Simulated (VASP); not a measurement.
VASP runs on Pd3S (space group Cmcm) share one base input (PBEsol GGA, plane waves, VASP's PBE PAW potentials (set 64)) and change the settings named in each case.

### POSCAR
```
Pd3S
1
    3.6843550000    -2.6752400000     0.0000000000
    3.6843550000     2.6752400000     0.0000000000
    0.0000000000     0.0000000000     6.4163400000
Pd S
6 2
Direct
  0.9593600000   0.6511600000   0.7500000000
  0.0406400000   0.3488400000   0.2500000000
  0.6511600000   0.9593600000   0.2500000000
  0.3488400000   0.0406400000   0.7500000000
  0.5000000000   0.5000000000   0.0000000000
  0.5000000000   0.5000000000   0.5000000000
  0.1916900000   0.8083100000   0.2500000000
  0.8083100000   0.1916900000   0.7500000000
```

File KPOINTS:
```
Automatic mesh
0
Gamma
5 5 3
0 0 0
```

**INCAR**
```
! general
SYSTEM  = Pd3S
PREC    = Accurate
ENCUT   = 300
LREAL   = .False.
LASPH   = .True.

! electronic loop
EDIFF   = 1E-6
NELM    = 100
ALGO    = Normal
LMAXMIX = 4

! smearing
ISMEAR  = -1
SIGMA   = 0.1

! functional
GGA     = PS

! ions
ISIF    = 2

! output
LWAVE   = .False.
LCHARG  = .False.
```

POTCAR, in this order: Pd S (PBE.64 set). Program: vasp_std.

| change | E(σ→0) (eV/atom) | pressure (GPa) | largest force (eV/Å) | −TS (eV) |
|---|---|---|---|---|
| base run | -5.8210 | -5.24 | 0.076 | -0.1140 |
| GGA removed, POTCAR Pd S (LDA.64 set) | -6.2871 | -9.25 | 0.143 | -0.1139 |
| GGA_COMPAT = .FALSE., LNONCOLLINEAR = .TRUE., LSORBIT = .TRUE., MAGMOM = 0.0 0.0 0.0 0.0 0.0 0.0 0.0 0.0 0.0 0.0 0.0 0.0 0.0 0.0 0.0 0.0 0.0 0.0 0.0 0.0 0.0 0.0 0.0 0.0, program vasp_ncl | -5.8485 | ? | ? | ? |
| KPOINTS 1×1×1 Γ-centred mesh | -5.2483 | -0.12 | 3.276 | -0.0700 |

Question: Complete the blanks.

Answer: 
- GGA_COMPAT = .FALSE., LNONCOLLINEAR = .TRUE., LSORBIT = .TRUE., MAGMOM = 0.0 0.0 0.0 0.0 0.0 0.0 0.0 0.0 0.0 0.0 0.0 0.0 0.0 0.0 0.0 0.0 0.0 0.0 0.0 0.0 0.0 0.0 0.0 0.0, program vasp_ncl, pressure (GPa): -5.15
- GGA_COMPAT = .FALSE., LNONCOLLINEAR = .TRUE., LSORBIT = .TRUE., MAGMOM = 0.0 0.0 0.0 0.0 0.0 0.0 0.0 0.0 0.0 0.0 0.0 0.0 0.0 0.0 0.0 0.0 0.0 0.0 0.0 0.0 0.0 0.0 0.0 0.0, program vasp_ncl, largest force (eV/Å): 0.068
- GGA_COMPAT = .FALSE., LNONCOLLINEAR = .TRUE., LSORBIT = .TRUE., MAGMOM = 0.0 0.0 0.0 0.0 0.0 0.0 0.0 0.0 0.0 0.0 0.0 0.0 0.0 0.0 0.0 0.0 0.0 0.0 0.0 0.0 0.0 0.0 0.0 0.0, program vasp_ncl, −TS (eV): -0.1159

Energies of different potentials or functionals have different zeros.  At 300 eV the pressure can carry a Pulay error.

Left out are runs that ran out of time, are held back, or changed the cell or the kind of run, fixed moments of cells without a moment, rows past the twelfth, gaps on odd meshes, pressures of charged cells and columns that move by less than the noise.

The structure comes from a computed database's Pd3S entry (Cmcm); how it stands against other phases isn't given here. The cell was not relaxed at this level, forces remain on its atoms.
